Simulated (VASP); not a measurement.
VASP 6.6.1 run: CdS

INCAR

```
IMIX = 1
ISMEAR = -1
IBRION = -1
LCHARG = .FALSE.
LASPH = .TRUE.
LREAL = .FALSE.
NELM = 85
PREC = Accurate
GGA = PE
NBANDS = 16
NSW = 0
AMIX = 3
ISIF = 2
ENCUT = 520
BMIX = 0.0001
EDIFF = 1E-7
SIGMA = 0.02
LWAVE = .FALSE.
```

KPOINTS

```
KPOINTS created by Atomic Simulation Environment
0
Gamma
8 8 8
0 0 0
```

POSCAR

```
Cd S
 1.0000000000000000
     0.0000000000000000    2.8216462493000001    3.1054065889000002
     2.8216462493000001    0.0000000000000000    3.1054065889000002
     2.8216462493000001    2.8216462493000001    0.0000000000000000
 Cd  S
   1   1
Cartesian
  0.0000000000000000  0.0000000000000000  0.0000000000000000
  1.4108231246499998  1.4108231246499998  1.5527032944500001
```

The recommended PBE PAW datasets give the neutral cell 18 valence electrons.

Command

```
mpirun -np 1 vasp_std
```

OSZICAR

```
N       E                     dE             d eps       ncg     rms          rms(c)
DAV:   1     0.109498116776E+03    0.10950E+03   -0.92055E+03  1920   0.103E+03
DAV:   2    -0.236004506380E+01   -0.11186E+03   -0.10537E+03  2336   0.253E+02
DAV:   3    -0.662494512777E+01   -0.42649E+01   -0.42571E+01  2320   0.518E+01
DAV:   4    -0.665091034223E+01   -0.25965E-01   -0.25962E-01  2464   0.398E+00
DAV:   5    -0.665125630492E+01   -0.34596E-03   -0.34596E-03  2392   0.430E-01    0.810E+00
DAV:   6    -0.284501733687E+02   -0.21799E+02   -0.75233E+01  2448   0.109E+02    0.201E+01
DAV:   7    -0.117523363181E+04   -0.11468E+04   -0.67267E+03  3640   0.419E+02    0.155E+03
DAV:   8    -0.235648089408E+05   -0.22390E+05   -0.13232E+05  3256   0.193E+03    0.565E+03
```

Standard output (part)

```
POSCAR found type information on POSCAR CdS
 POSCAR found :  2 types and       2 ions
 LDA part: xc-table for (Slater+PW92), standard interpolation
 POSCAR, INCAR and KPOINTS ok, starting setup
 WAVECAR not read
 entering main loop
|     EEEEEEE  RRRRRR   RRRRRR   OOOOOOO  RRRRRR      ###     ###     ###     |
|     E        R     R  R     R  O     O  R     R     ###     ###     ###     |
|     E        R     R  R     R  O     O  R     R     ###     ###     ###     |
|     EEEEE    RRRRRR   RRRRRR   O     O  RRRRRR       #       #       #      |
|     E        R    R   R    R   O     O  R    R      ###     ###     ###     |
|     EEEEEEE  R     R  R     R  OOOOOOO  R     R     ###     ###     ###     |
|     ERROR FEXCP: supplied Exchange-correletion table                        |
|      is too small, maximal index : 4166                                     |
|       ---->  I REFUSE TO CONTINUE WITH THIS SICK JOB ... BYE!!! <----       |
```

VASP stopped with an error.

Problem. What is wrong with this input?

Solution. Mixing far too strong. VASP stopped with an error.

Cost: the VASP run behind this (2 atoms in its input) lasted 17 s of wall time on one MPI rank of Intel Xeon Platinum 8488C. The host was shared with other jobs, which can slow a run.
